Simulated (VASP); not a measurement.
VASP runs on GaSb (zinc blende) share one base input (PBE GGA, plane waves, VASP's PBE PAW potentials (set 64)) and change the settings named in each case.

### KPOINTS
```
Automatic mesh
0
Gamma
7 7 7
0 0 0
```

INCAR:
```
! general
SYSTEM  = GaSb
PREC    = Accurate
ENCUT   = 400
LREAL   = .FALSE.
LASPH   = .TRUE.

! electronic loop
EDIFF   = 1E-6
NELM    = 100
ALGO    = Normal
LMAXMIX = 4

! smearing
ISMEAR  = 0
SIGMA   = 0.05

! functional
GGA     = PE

! ions
ISIF    = 2

! output
LWAVE   = .FALSE.
LCHARG  = .FALSE.
```

POSCAR:
```
GaSb
1
    0.0000000000     3.1012540000     3.0807420000
    3.1128740000     0.0000000000     3.0807420000
    3.1128740000     3.1012540000     0.0000000000
Ga Sb
1 1
Direct
  0.0000000000   0.0000000000   0.0000000000
  0.2425810000   0.2574190000   0.2574190000
```

POTCAR, in this order: Ga_d Sb (PBE.64 set). Program: vasp_std.

```tsv
change	pressure (GPa)	electronic steps
base run	0.39	13
EDIFF = 1E-2	-0.92	8
EDIFF = 1E-3	-0.67	8
EDIFF = 1E-4	0.66	10
EDIFF = 1E-5	0.37	12
EDIFF = 1E-8	0.38	15
```
 Unless said otherwise, spin-orbit coupling is left out, though it shifts the bands of the heavy elements here.

Left out are runs that ran out of time, are held back, or changed the cell or the kind of run, fixed moments of cells without a moment, rows past the twelfth, gaps on odd meshes, pressures of charged cells and columns that move by less than the noise.

The compound is GaSb in the zinc blende structure. The cell was not relaxed at this level, it is distorted from the ideal structure.
